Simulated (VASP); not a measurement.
# ScAlSi (P-6m2) in VASP: single point with PBE

Aim: the single point of ScAlSi with PBE.

All numbers are computed with VASP 6.6.1; they aren't measurements. Logs are shortened: lines on timing, memory, paths and dates and some standing lists are left out, and cuts for length are marked.

## 1. The structure

The structure is hexagonal, space group P-6m2 (No. 187). The conventional cell has a = 4.077 Å, b = 4.077 Å, c = 4.281 Å, α = 90.00°, β = 90.00°, γ = 120.00°. Sc (site symmetry -6m2) is surrounded by 6 Al at 3.18 Å and 6 Si at 3.18 Å. Around Al (site symmetry -6m2) lie 3 Si at 2.35 Å. Around Si (site symmetry -6m2) lie 3 Al at 2.35 Å.

The cell was built by a generator and needn't be a form met in nature.

## 2. Single point, PBE

File INCAR:

```
PREC = Accurate
ENCUT = 520
EDIFF = 1E-6
ISMEAR = 0
SIGMA = 0.1
LREAL = F
LASPH = T
NELM = 60
ALGO = Fast
ISIF = 2
LWAVE = F
LCHARG = F
GGA = PE
NBANDS = 16
```

File KPOINTS:

```
Automatic mesh
0
Gamma
  6 6 4
```

File POSCAR:

```
ScAlSi
1.0
    4.0773400000      0.0000000000      0.0000000000
   -2.0386700000      3.5310800000      0.0000000000
    0.0000000000      0.0000000000      4.2812100000
Sc Al Si
1 1 1
Direct
    0.0000000000      0.0000000000      0.0000000000
    0.3333333300      0.6666666700      0.5000000000
    0.6666666700      0.3333333300      0.5000000000
```

Potentials or basis: VASP PAW PBE potentials, release 64 (Sc_sv, Al, Si).

Launch:

```sh
$ cat potpaw_PBE.64/Sc_sv/POTCAR potpaw_PBE.64/Al/POTCAR potpaw_PBE.64/Si/POTCAR > POTCAR
$ mpirun -np 1 vasp_std > vasp.out
```

OUTCAR:

```text
PREC = Accurate
   ENCUT = 520
   EDIFF = 1E-6
   ISMEAR = 0
   LREAL = F
   LASPH = T
   NELM = 60
   ISIF = 2
   GGA = PE

 ion  position               nearest neighbor table
   1  0.000  0.000  0.000-   2 3.18   3 3.18   2 3.18   3 3.18   2 3.18   2 3.18   3 3.18   3 3.18
                             3 3.18   3 3.18   2 3.18   2 3.18
   2  0.333  0.667  0.500-   3 2.35   3 2.35   3 2.35   1 3.18   1 3.18   1 3.18   1 3.18   1 3.18
                             1 3.18
   3  0.667  0.333  0.500-   2 2.35   2 2.35   2 2.35   1 3.18   1 3.18   1 3.18   1 3.18   1 3.18
                             1 3.18

  LATTYP: Found a hexagonal cell.
 ALAT       =     4.0773400000
 C/A-ratio  =     1.0500007358

  Lattice vectors:

 A1 = (   4.0773400000,   0.0000000000,   0.0000000000)
 A2 = (  -2.0386700000,   3.5310800000,   0.0000000000)
 A3 = (   0.0000000000,   0.0000000000,   4.2812100000)

Analysis of symmetry for initial positions (statically):
=====================================================================
 Subroutine PRICEL returns:
 Original cell was already a primitive cell.

 Routine SETGRP: Setting up the symmetry group for a
 hexagonal supercell.

 Subroutine GETGRP returns: Found 12 space group operations
 (whereof 12 operations were pure point group operations)
 out of a pool of 24 trial point group operations.

The static configuration has the point symmetry D_3h.

Analysis of symmetry for dynamics (positions and initial velocities):
=====================================================================
 Subroutine PRICEL returns:
 Original cell was already a primitive cell.

 Routine SETGRP: Setting up the symmetry group for a
 hexagonal supercell.

 Subroutine GETGRP returns: Found 12 space group operations
 (whereof 12 operations were pure point group operations)
 out of a pool of 24 trial point group operations.

The dynamic configuration has the point symmetry D_3h.

 Subroutine INISYM returns: Found 12 space group operations
 (whereof 12 operations are pure point group operations),
 and found     1 'primitive' translations

----------------------------------------------------------------------------------------

                                     Primitive cell

  volume of cell :      61.6384

  direct lattice vectors                    reciprocal lattice vectors
     4.077340000  0.000000000  0.000000000     0.245257938  0.141599737  0.000000000
    -2.038670000  3.531080000  0.000000000     0.000000000  0.283199474  0.000000000
     0.000000000  0.000000000  4.281210000     0.000000000  0.000000000  0.233578825

  length of vectors
     4.077340000  4.077339983  4.281210000     0.283199473  0.283199474  0.233578825

  position of ions in fractional coordinates (direct lattice)
     0.000000000  0.000000000  0.000000000
     0.333333330  0.666666670  0.500000000
     0.666666670  0.333333330  0.500000000

  ion indices of the primitive-cell ions
   primitive index   ion index
                 1           1
                 2           2
                 3           3

----------------------------------------------------------------------------------------

 KPOINTS: Automatic mesh

Automatic generation of k-mesh.
 Grid dimensions read from file:
 generate k-points for:    6    6    4

 Generating k-lattice:

  Cartesian coordinates                     Fractional coordinates (reciprocal lattice)
     0.040876323  0.023599956  0.000000000     0.166666667  0.000000000  0.000000000
     0.000000000  0.047199912  0.000000000     0.000000000  0.166666667  0.000000000
     0.000000000  0.000000000  0.058394706     0.000000000  0.000000000  0.250000000

  Length of vectors
     0.047199912  0.047199912  0.058394706

  Shift w.r.t. Gamma in fractional coordinates (k-lattice)
     0.000000000  0.000000000  0.000000000

 Subroutine IBZKPT returns following result:
 ===========================================

 Found     21 irreducible k-points:

 Following reciprocal coordinates:
            Coordinates               Weight
  0.000000  0.000000  0.000000      1.000000
  0.166667  0.000000  0.000000      6.000000
  0.333333  0.000000  0.000000      6.000000
  0.500000  0.000000  0.000000      3.000000
  0.166667  0.166667  0.000000      6.000000
  0.333333  0.166667  0.000000     12.000000
[... 13 lines left out ...]
  0.333333  0.166667  0.500000     12.000000
  0.333333  0.333333  0.500000      2.000000
   k-points           NKPTS =     21   k-points in BZ     NKDIM =     21   number of bands    NBANDS=     16
   number of dos      NEDOS =    301   number of ions     NIONS =      3
   total plane-waves  NPLWV =  28800
   dimension x,y,z NGX =    30 NGY =   30 NGZ =   32
   dimension x,y,z NGXF=    60 NGYF=   60 NGZF=   64
   ions per type =               1   1   1
   NGX,Y,Z   is equivalent  to a cutoff of  12.23, 12.23, 12.43 a.u.
   NGXF,Y,Z  is equivalent  to a cutoff of  24.46, 24.46, 24.85 a.u.
 SYSTEM =  unknown system
   PREC   = accura    normal or accurate (medium, high low for compatibility)
   ISTART =      0    job   : 0-new  1-cont  2-samecut
   ICHARG =      2    charge: 1-file 2-atom 10-const
   ISPIN  =      1    spin polarized calculation?
   LNONCOLLINEAR =      F non collinear calculations
   LSORBIT =      F    spin-orbit coupling
   LASPH  =      T    aspherical Exc in radial PAW
   ENCUT  =  520.0 eV  38.22 Ry    6.18 a.u.   7.58  7.58  7.96*2*pi/ulx,y,z
   NELM   =     60;   NELMIN=  2; NELMDL= -5     # of ELM steps
   EDIFF  = 0.1E-05   stopping-criterion for ELM
   LREAL  =      F    real-space projection
   EDIFFG = 0.1E-04   stopping-criterion for IOM
   NSW    =      0    number of steps for IOM
   IBRION =     -1    ionic relax: 0-MD 1-quasi-New 2-CG
   NFREE  =      0    steps in history (QN), initial steepest desc. (CG)
   ISIF   =      2    stress and relaxation
   ISYM   =      2    0-nonsym 1-usesym 2-fastsym
   POTIM  = 0.5000    time-step for ionic-motion
   TEBEG  =    0.0;   TEEND  =   0.0 temperature during run
   PSTRESS=    0.0 pullay stress
   NELECT =      18.0000    total number of electrons
   NUPDOWN=      -1.0000    fix difference up-down
   EMIN   =  10.00;   EMAX   =-10.00  energy-range for DOS
   EFERMI =   0.00;   METHOD = LEGACY
   ISMEAR =     0;   SIGMA  =   0.10  broadening in eV -4-tet -1-fermi 0-gaus
   EFERMI_NEDOS =   21; number of points for ismear=-14 and -15
   IALGO  =     68    algorithm
   IMIX   =      4    mixing-type and parameters
     AMIX     =   0.40;   BMIX     =  1.00
     AMIX_MAG =   1.60;   BMIX_MAG =  1.00
  volume/ion in A,a.u.               =      20.55       138.65
  Fermi-wavevector in a.u.,A,eV,Ry     =   1.086130  2.052489 16.050512  1.179679
  Thomas-Fermi vector in A             =   2.222260
   LORBIT       =      0    0 simple, 1 ext, 2 COOP (PROOUT), +10 PAW based schemes
   GGA     = PE    functional components
   LHFCALC =     F    Hartree Fock is set to
   AEXX    =    0.0000 exact exchange contribution
   IVDW    =     0    specifies the selected vdW correction
   LEPSILON=     F    determine dielectric tensor
   LRPA    =     F    only Hartree local field effects (RPA)
 non-spin polarized calculation
 RMM-DIIS sequential band-by-band and
 Gauss-broadening in eV      SIGMA  =   0.10
  energy-cutoff  :      520.00
  volume of cell :       61.64
 maximum number of plane-waves:      1678
   NGX = 15   NGY = 15   NGZ = 15

 number of electron      18.0000004 magnetization

 Free energy of the ion-electron system (eV)
  ---------------------------------------------------
  ext. energy  EPLUGINS =         0.00000000
  ---------------------------------------------------
  free energy    TOTEN  =       -16.35732292 eV

  energy without entropy =      -16.35186388  energy(sigma->0) =      -16.35459340

 E-fermi :   5.8410     XC(G=0):  -9.8136

 val. band max:        5.7351525505   @ k =   0.3333   0.1667   0.0000
 cond. band min:       5.8447757523   @ k =   0.1667   0.0000   0.5000
 fundamental gap:      0.1096232018
 Fermi energy:         5.8410496275

 k-point     1 :       0.0000    0.0000    0.0000
  band No.  band energies     occupation
      1     -44.4655      2.00000
      2     -23.1171      2.00000
      3     -23.0382      2.00000
      4     -23.0382      2.00000
      5      -4.8148      2.00000
      6       3.7640      2.00000
[... 8 lines left out ...]
     15       8.4026      0.00000
     16       8.4771      0.00000

 k-point     2 :       0.1667    0.0000    0.0000
  band No.  band energies     occupation
      1     -44.4651      2.00000
      2     -23.1161      2.00000
      3     -23.0457      2.00000
      4     -23.0400      2.00000
      5      -4.5106      2.00000
      6       2.4923      2.00000
[... 8 lines left out ...]
     15       8.9338      0.00000
     16       9.5060      0.00000

 k-point     3 :       0.3333    0.0000    0.0000
  band No.  band energies     occupation
      1     -44.4641      2.00000
      2     -23.1140      2.00000
      3     -23.0607      2.00000
      4     -23.0437      2.00000
      5      -3.6561      2.00000
      6       0.3298      2.00000
[... 8 lines left out ...]
     15       9.6947      0.00000
     16      10.2080      0.00000

 k-point     4 :       0.5000    0.0000    0.0000
  band No.  band energies     occupation
      1     -44.4637      2.00000
      2     -23.1130      2.00000
      3     -23.0682      2.00000
      4     -23.0456      2.00000
      5      -2.8269      2.00000
      6      -0.9720      2.00000
[... 8 lines left out ...]
     15       8.8422      0.00000
     16      10.2057      0.00000

 k-point     5 :       0.1667    0.1667    0.0000
  band No.  band energies     occupation
      1     -44.4644      2.00000
      2     -23.1145      2.00000
      3     -23.0556      2.00000
      4     -23.0442      2.00000
      5      -3.9274      2.00000
      6       1.1322      2.00000
[... 8 lines left out ...]
     15       9.3513      0.00000
     16      10.3137      0.00000

 k-point     6 :       0.3333    0.1667    0.0000
  band No.  band energies     occupation
      1     -44.4637      2.00000
      2     -23.1130      2.00000
      3     -23.0644      2.00000
      4     -23.0494      2.00000
      5      -2.9483      2.00000
      6      -0.4337      2.00000
[... 8 lines left out ...]
     15       9.7486      0.00000
     16      10.0850      0.00000
[... 210 lines left out ...]
 k-point    18 :       0.5000    0.0000    0.5000
  band No.  band energies     occupation
      1     -44.4632      2.00000
      2     -23.1262      2.00000
      3     -23.0661      2.00000
      4     -23.0443      2.00000
      5      -2.5926      2.00000
      6      -0.2866      2.00000
[... 8 lines left out ...]
     15       8.4031      0.00000
     16       9.6755      0.00000

 k-point    19 :       0.1667    0.1667    0.5000
  band No.  band energies     occupation
      1     -44.4639      2.00000
      2     -23.1284      2.00000
      3     -23.0538      2.00000
      4     -23.0429      2.00000
      5      -3.4345      2.00000
      6       1.5027      2.00000
[... 8 lines left out ...]
     15       9.4683      0.00000
     16      10.5969      0.00000

 k-point    20 :       0.3333    0.1667    0.5000
  band No.  band energies     occupation
      1     -44.4632      2.00000
      2     -23.1262      2.00000
      3     -23.0624      2.00000
      4     -23.0480      2.00000
      5      -2.6415      2.00000
      6       0.0412      2.00000
[... 8 lines left out ...]
     15       8.8798      0.00000
     16       8.9770      0.00000

 k-point    21 :       0.3333    0.3333    0.5000
  band No.  band energies     occupation
      1     -44.4630      2.00000
      2     -23.1255      2.00000
      3     -23.0575      2.00000
      4     -23.0575      2.00000
      5      -2.2052      2.00000
      6      -0.3420      2.00000
[... 8 lines left out ...]
     15       8.2844      0.00000
     16      10.5213      0.00000

------------------------ aborting loop because EDIFF is reached ----------------------------------------

  FORCE on cell =-STRESS in cart. coord.  units (eV):
  Direction    XX          YY          ZZ          XY          YZ          ZX
  --------------------------------------------------------------------------------------
  -------------------------------------------------------------------------------------
  Total       -0.2681950     -0.2681950     -4.9297644      0.0000000      0.0000000      0.0000000
  in kB       -6.9712429     -6.9712429   -128.1402980      0.0000000      0.0000000      0.0000000
  external PRESSURE =     -47.3609279 kB  Pullay stress =       0.0000000 kB

 VOLUME and BASIS-vectors are now :
 -----------------------------------------------------------------------------
  energy-cutoff  :      520.00
  volume of cell :       61.64
      direct lattice vectors                 reciprocal lattice vectors
     4.077340000  0.000000000  0.000000000     0.245257938  0.141599737  0.000000000
    -2.038670000  3.531080000  0.000000000     0.000000000  0.283199474  0.000000000
     0.000000000  0.000000000  4.281210000     0.000000000  0.000000000  0.233578825

 POSITION                                       TOTAL-FORCE (eV/Angst)
 -----------------------------------------------------------------------------------
      0.00000      0.00000      0.00000        -0.000000      0.000000      0.000000
     -0.00000      2.35405      2.14060         0.000000     -0.000000      0.000000
      2.03867      1.17703      2.14060        -0.000000      0.000000      0.000000
 -----------------------------------------------------------------------------------
    total drift:                               -0.000001      0.000001     -0.000000

  FREE ENERGIE OF THE ION-ELECTRON SYSTEM (eV)
  ---------------------------------------------------
  free  energy   TOTEN  =       -16.3573229169 eV

  energy  without entropy=      -16.3518638792  energy(sigma->0) =      -16.35459340
```

Run time: 14 s. Hardware: 1 thread of Intel Xeon 6975P-C (Granite Rapids), shared host; peak memory 0.17 GiB.

What came out:

```
Free energy            : -16.3573 eV
Pressure               : -4.7 GPa
Band gap on the k mesh : none (metal or under the smearing width)
```

Caveat: the k mesh is coarse (spacing up to 0.37 Å⁻¹), so the values aren't converged.
